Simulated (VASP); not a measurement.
VASP runs on Gd (hcp) share one base input (PBE GGA, plane waves, VASP's PBE PAW potentials (set 64)) and change the settings named in each case.

File POSCAR:
```
Gd
1
    1.7840020000    -3.0654930000     0.0000000000
    1.7840020000     3.0654930000     0.0000000000
    0.0000000000     0.0000000000     5.8312260000
Gd
2
Direct
  0.3333330000   0.6666670000   0.2500000000
  0.6920380000   0.3587040000   0.7500000000
```

**INCAR**
```
# general
SYSTEM   =  Gd
PREC     =  Accurate
ENCUT    =  400   # plane-wave cut-off (eV)
LREAL    =  .FALSE.   # projection in real space or not
LASPH    =  .TRUE.

# electronic loop
EDIFF    =  1E-6   # SCF stop (eV)
NELM     =  100
ALGO     =  Normal   # blocked Davidson
LMAXMIX  =  6

# smearing
ISMEAR   =  1   # Methfessel-Paxton
SIGMA    =  0.1   # width (eV)

# functional
GGA      =  PE

# ions
ISIF     =  2   # forces and stress, cell fixed

# output
LWAVE    =  .FALSE.
LCHARG   =  .FALSE.
```

File KPOINTS:
```
Automatic mesh
0
Gamma
11 11 6
0 0 0
```

POTCAR, in this order: Gd_3 (PBE.64 set). Program: vasp_std.

```
change        E(σ→0) (eV/atom)  pressure (GPa)  electronic steps
------------  ----------------  --------------  ----------------
base run               -4.5715            1.11                12
EDIFF = 1E-2               ___             ___                 6
EDIFF = 1E-3           -4.5715            1.43                 8
EDIFF = 1E-4           -4.5715            1.06                 9
EDIFF = 1E-5           -4.5715            1.17                10
EDIFF = 1E-8           -4.5715            1.11                13
```

Task: Complete the blanks.

Result: 
- EDIFF = 1E-2, E(σ→0) (eV/atom): -4.5669
- EDIFF = 1E-2, pressure (GPa): -2.29

The 4f electrons are frozen in the core of the lanthanide potential, so the 4f levels and their magnetism are missing. The runs are not spin-polarised, though real Gd is a ferromagnetic metal.

Left out are runs that ran out of time, are held back, or changed the cell or the kind of run, fixed moments of cells without a moment, rows past the twelfth, gaps on odd meshes, pressures of charged cells and columns that move by less than the noise.

The compound is Gd in the hcp structure. The cell was not relaxed at this level, it is distorted from the ideal structure.
